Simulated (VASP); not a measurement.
Output of a VASP run:

**OSZICAR**
```
       N       E                     dE             d eps       ncg     rms          rms(c)
DAV:   1     0.161564233180E+03    0.16156E+03   -0.11648E+04   578   0.130E+03
DAV:   2     0.319290197155E+01   -0.15837E+03   -0.15570E+03   704   0.279E+02
DAV:   3    -0.571218163001E+01   -0.89051E+01   -0.88920E+01   657   0.676E+01
DAV:   4    -0.585296435592E+01   -0.14078E+00   -0.14077E+00   894   0.803E+00
DAV:   5    -0.585338688789E+01   -0.42253E-03   -0.42252E-03   751   0.461E-01    0.632E+00
DAV:   6    -0.553447212818E+01    0.31891E+00   -0.71927E-01   597   0.878E+00    0.529E+00
DAV:   7    -0.550946950463E+01    0.25003E-01   -0.23154E-01   677   0.314E+00    0.217E+00
DAV:   8    -0.550920062778E+01    0.26888E-03   -0.28788E-02   631   0.203E+00    0.412E-01
DAV:   9    -0.550909824475E+01    0.10238E-03   -0.30403E-03   709   0.634E-01    0.128E-01
DAV:  10    -0.550912002277E+01   -0.21778E-04   -0.34207E-04   626   0.198E-01    0.365E-02
DAV:  11    -0.550913193655E+01   -0.11914E-04   -0.30175E-05   717   0.489E-02    0.165E-02
DAV:  12    -0.550913247813E+01   -0.54158E-06   -0.20977E-06   787   0.121E-02    0.982E-03
DAV:  13    -0.550913226649E+01    0.21164E-06   -0.14503E-06   689   0.105E-02    0.130E-03
DAV:  14    -0.550913221586E+01    0.50635E-07   -0.13522E-07   476   0.424E-03
   1 F= -.62112910E+01 E0= -.62112910E+01  d E =-.621129E+01
       N       E                     dE             d eps       ncg     rms          rms(c)
DAV:   1    -0.550912941683E+01    0.28497E-05   -0.23841E-03   584   0.349E-01    0.349E-02
DAV:   2    -0.550910442990E+01    0.24987E-04   -0.35780E-05   612   0.558E-02    0.187E-02
DAV:   3    -0.550909347407E+01    0.10956E-04   -0.14236E-05   665   0.300E-02    0.781E-03
DAV:   4    -0.550909272893E+01    0.74514E-06   -0.26975E-06   670   0.129E-02    0.267E-03
DAV:   5    -0.550909275281E+01   -0.23881E-07   -0.12667E-07   385   0.318E-03
   2 F= -.62113103E+01 E0= -.62113103E+01  d E =-.193082E-04
```

### OUTCAR
```
------------------------ aborting loop because EDIFF is reached ----------------------------------------
 Edisp (eV)   -0.70222
  FORCE on cell =-STRESS in cart. coord.  units (eV):
  Direction    XX          YY          ZZ          XY          YZ          ZX
  --------------------------------------------------------------------------------------
  Total       0.01440     0.01440     0.04680     0.00000    -0.00000     0.00000
  in kB       0.21042     0.21042     0.68384     0.00000    -0.00000     0.00000
  external pressure =        0.37 kB  Pullay stress =        0.00 kB
  volume of cell :      109.66
      direct lattice vectors                 reciprocal lattice vectors
     2.135610047 -3.698985400  0.000000000     0.234125139 -0.135172202 -0.000000000
     2.135610047  3.698985400  0.000000000     0.234125139  0.135172202  0.000000000
     0.000000000 -0.000000000  6.940621456     0.000000000  0.000000000  0.144079317
  FREE ENERGIE OF THE ION-ELECTRON SYSTEM (eV)
  ---------------------------------------------------
  free  energy   TOTEN  =        -6.2113103403 eV

  energy  without entropy=       -6.2113103403  energy(sigma->0) =       -6.21131034

 reached required accuracy - stopping structural energy minimisation
```
(Selected blocks of OUTCAR.)

### POSCAR
```
CdI2
1
    2.1361340888    -3.6998930680     0.0000000000
    2.1361340888     3.6998930680     0.0000000000
    0.0000000000     0.0000000000     6.9372164901
Cd I
1 2
Direct
  1.0000000000   1.0000000000   0.0000000000
  0.3333330000   0.6666670000   0.2499034016
  0.6666670000   0.3333330000   0.7500965984
```

Q: Write an INCAR and KPOINTS that could have produced this output.

A: This is not unique; one that fits is the input of the run itself, PBE GGA with D3 dispersion (zero damping), plane waves, VASP's PBE PAW potentials (set 64).

**KPOINTS**
```
Automatic mesh
0
Gamma
6 6 3
0 0 0
```

INCAR:
```
# general
SYSTEM =CdI2
PREC   =Accurate
ENCUT  =520
LREAL  =.FALSE.
LASPH  =.TRUE.

# electronic loop
EDIFF  =1E-7
NELM   =100
ALGO   =Normal
LMAXMIX=4

# smearing
ISMEAR =0
SIGMA  =0.05

# functional
GGA    =PE
IVDW   =11

# ions
IBRION =2
NSW    =30
ISIF   =4
EDIFFG =-0.01

# output
LWAVE  =.FALSE.
LCHARG =.FALSE.
```

POTCAR, in this order: Cd I (PBE.64 set). Program: vasp_std.

The compound is CdI2 in the 1T layered structure. This run relaxes it. Symmetry was kept, so distortions that lower it aren't found.
